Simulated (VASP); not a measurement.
Method: PBE GGA, VASP's PBE PAW potentials (set 64) (plane waves; VASP).

VASP ran on this input.

### INCAR
```
ALGO = Normal
EDIFF = 1E-7
ENCUT = 480
GGA = PE
ISIF = 2
ISMEAR = 1
ISPIN = 2
LASPH = .True.
LCHARG = .False.
LMAXMIX = 4
LORBIT = 10
LREAL = .False.
LWAVE = .False.
MAGMOM = 3.2 3.2 -0.1 -0.1
NELM = 100
PREC = Accurate
SIGMA = 0.1
SYSTEM = MnSb
```

**POSCAR**
```
MnSb
1
    2.0397070431    -3.5328763107    -0.0000000000
    2.0397070431     3.5328763107     0.0000000000
   -0.0000000000     0.0000000000     5.5961433072
Mn Sb
2 2
Direct
  0.0000000000   0.0000000000   0.5000000000
 -0.0141527740   0.0141527740   0.0000000000
  0.3333330000   0.6666670000   0.2500000000
  0.6666670000   0.3333330000   0.7500000000
```

**KPOINTS**
```
Automatic mesh
0
Gamma
8 8 6
0 0 0
```

POTCAR, in this order: Mn_pv Sb (PBE.64 set). Program: vasp_std.

The run wrote:

### OUTCAR
```
 ion  position               nearest neighbor table
   1  0.000  0.000  0.500-   3 2.74   4 2.74   4 2.74   3 2.74   4 2.74   3 2.74   2 2.80   2 2.80
  LATTYP: Found a hexagonal cell.
 ALAT       =     4.0794141550
 C/A-ratio  =     1.3718007279
 Subroutine PRICEL returns:
 Original cell was already a primitive cell.
 Subroutine GETGRP returns: Found  2 space group operations
The static configuration has the point symmetry C_1h.
The dynamic configuration has the point symmetry C_1h.
The overall configuration has the point symmetry C_1h.
 Subroutine INISYM returns: Found  2 space group operations
 Subroutine IBZKPT returns following result:
 Found    114 irreducible k-points:

 Following reciprocal coordinates:
            Coordinates               Weight
  0.000000  0.000000  0.000000      1.000000
  0.125000  0.000000  0.000000      4.000000
 -0.125000  0.125000  0.000000      2.000000
  0.250000  0.000000  0.000000      4.000000
 -0.250000  0.250000  0.000000      2.000000
  0.375000  0.000000  0.000000      4.000000
 -0.375000  0.375000  0.000000      2.000000
  0.500000  0.000000  0.000000      2.000000
...
```

**OSZICAR**
```
       N       E                     dE             d eps       ncg     rms          rms(c)
DAV:   1     0.294680072223E+03    0.29468E+03   -0.18038E+04 12848   0.140E+03
DAV:   2    -0.115819899161E+02   -0.30626E+03   -0.29633E+03 11726   0.382E+02
DAV:   3    -0.277726746794E+02   -0.16191E+02   -0.15628E+02 14040   0.941E+01
DAV:   4    -0.281432098526E+02   -0.37054E+00   -0.36906E+00 12581   0.136E+01
DAV:   5    -0.281503345365E+02   -0.71247E-02   -0.71228E-02 13566   0.229E+00    0.149E+01
DAV:   6    -0.296376420083E+02   -0.14873E+01   -0.35768E+01 12354   0.580E+01    0.200E+01
DAV:   7    -0.262464272922E+02    0.33912E+01   -0.14364E+01 11856   0.408E+01    0.616E+00
DAV:   8    -0.263880159129E+02   -0.14159E+00   -0.11260E+00 12805   0.809E+00    0.396E+00
DAV:   9    -0.264383214804E+02   -0.50306E-01   -0.11602E+00 14148   0.114E+01    0.440E+00
DAV:  10    -0.263371634449E+02    0.10116E+00   -0.41260E-01 13878   0.672E+00    0.938E-01
DAV:  11    -0.263400975110E+02   -0.29341E-02   -0.20470E-02 11841   0.103E+00    0.626E-01
DAV:  12    -0.263399548549E+02    0.14266E-03   -0.19249E-03 13420   0.492E-01    0.306E-01
DAV:  13    -0.263400398984E+02   -0.85044E-04   -0.10828E-03 13030   0.308E-01    0.122E-01
DAV:  14    -0.263400408964E+02   -0.99801E-06   -0.58321E-05 12205   0.562E-02    0.792E-02
DAV:  15    -0.263400375040E+02    0.33924E-05   -0.45267E-05 12430   0.598E-02    0.364E-02
DAV:  16    -0.263400365666E+02    0.93747E-06   -0.75237E-06 12217   0.215E-02    0.122E-02
DAV:  17    -0.263400359538E+02    0.61277E-06   -0.16128E-06 13106   0.164E-02    0.238E-03
DAV:  18    -0.263400359747E+02   -0.20861E-07   -0.16693E-07  6966   0.387E-03
   1 F= -.26340036E+02 E0= -.26340393E+02  d E =0.107228E-02  mag=     6.2393
```

### OUTCAR
```
------------------------ aborting loop because EDIFF is reached ----------------------------------------
  FORCE on cell =-STRESS in cart. coord.  units (eV):
  Direction    XX          YY          ZZ          XY          YZ          ZX
  --------------------------------------------------------------------------------------
  Total        0.1107176      0.1795208      0.0324196      0.0000000     -0.0922061      0.0000000
  in kB        2.1994403      3.5662383      0.6440259      0.0000000     -1.8317042      0.0000000
  external PRESSURE =       2.1365681 kB  Pullay stress =       0.0000000 kB
  volume of cell :       80.65
      direct lattice vectors                 reciprocal lattice vectors
     2.039707043 -3.532876311  0.000000000     0.245133242 -0.141527740  0.000000000
     2.039707043  3.532876311  0.000000000     0.245133242  0.141527740  0.000000000
     0.000000000  0.000000000  5.596143307     0.000000000  0.000000000  0.178694495
 POSITION                                       TOTAL-FORCE (eV/Angst)
 -----------------------------------------------------------------------------------
      0.00000      0.00000      2.79807         0.000000      0.002923     -0.000549
      2.03971     -3.43288      0.00000         0.000000     -0.634035      0.006999
      2.03971      1.17763      1.39904         0.000000      0.278759      0.029262
      2.03971     -1.17763      4.19711         0.000000      0.352354     -0.035713
 -----------------------------------------------------------------------------------
    total drift:                                0.000000      0.002010     -0.000007
  FREE ENERGIE OF THE ION-ELECTRON SYSTEM (eV)
  ---------------------------------------------------
  free  energy   TOTEN  =       -26.3400359747 eV

  energy  without entropy=      -26.3411082517  energy(sigma->0) =      -26.34039340

 total charge

# of ion       s       p       d       tot
------------------------------------------
    1        0.285   6.233   5.081  11.599
    2        0.286   6.234   5.084  11.604
    3        1.133   1.289   0.050   2.472
    4        1.133   1.289   0.050   2.473
--------------------------------------------------
tot          2.838  15.044  10.266  28.149

 magnetization (x)

# of ion       s       p       d       tot
------------------------------------------
    1        0.033   0.026   3.116   3.176
    2        0.033   0.026   3.111   3.170
    3        0.005  -0.136   0.006  -0.125
    4        0.005  -0.136   0.006  -0.125
--------------------------------------------------
tot          0.076  -0.220   6.239   6.095
```
(Selected blocks of OUTCAR.)

The compound is MnSb in the NiAs type structure. This cell was strained or had an atom moved on purpose.
